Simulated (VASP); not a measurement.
These are r2SCAN meta-GGA, VASP's PBE PAW potentials (set 64) (plane waves; VASP) values and carry that method's errors.

Gaps are without spin-orbit coupling.

Problem. Order these relaxed crystals by band gap, smallest first: Ga2O3, C2/m (12); SiO2, P6_422 (181); C, C2/m (12); SrCl2, Fm-3m (225).

Solution. C, C2/m (12) (graphite-like layers, a semimetal with no true gap; the k-points sampled miss the band crossing and leave an apparent 0.20 eV), Ga2O3, C2/m (12) (2.92 eV), SrCl2, Fm-3m (225) (5.93 eV), SiO2, P6_422 (181) (6.29 eV)
